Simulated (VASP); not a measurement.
These are TPSS meta-GGA, VASP's PBE PAW potentials (set 64) (plane waves; VASP 6.6.1) values and carry that method's errors.

The input files of a VASP run:

### POSCAR
```
Yb
1
    0.0000000000     2.6891891915     2.6891891915
    2.6891891915     0.0000000000     2.6891891915
    2.6891891915     2.6891891915     0.0000000000
Yb
1
Direct
  0.0000000000   0.0000000000   0.0000000000
```

### INCAR
```
METAGGA = TPSS
EDIFF = 1E-7   # SCF stop (eV)
SYSTEM = Yb
LWAVE = .FALSE.
LASPH = .TRUE.   # aspherical one-centre terms
SIGMA = 0.05
LCHARG = .FALSE.
ENCUT = 520
NELM = 100   # most electronic steps
PREC = Accurate
LMIXTAU = .TRUE.
LMAXMIX = 6
ISIF = 2
LREAL = .FALSE.   # projection in real space or not
ISMEAR = 0   # Gaussian
ALGO = Normal   # blocked Davidson
```

**KPOINTS**
```
Automatic mesh
0
Gamma
9 9 9
0 0 0
```

POTCAR, in this order: Yb_2 (PBE.64 set). Program: vasp_std.

Question: What will the output report for the number of irreducible k-points (NKPTS), largest plane-wave count, number of space-group operations, FFT grid (NGX, NGY, NGZ)?

Answer: 
```
Property                                      Result
--------------------------------------  ------------
number of irreducible k-points (NKPTS)            35
largest plane-wave count                        1067
number of space-group operations                  48
FFT grid (NGX, NGY, NGZ)                28 × 28 × 28
```

The compound is Yb in the fcc structure. It was relaxed first, which changed the volume by -5 %. The 4f electrons are frozen in the core of the lanthanide potential, so the 4f levels are missing from the bands. In divalent Yb metal this shell is full and carries no moment.
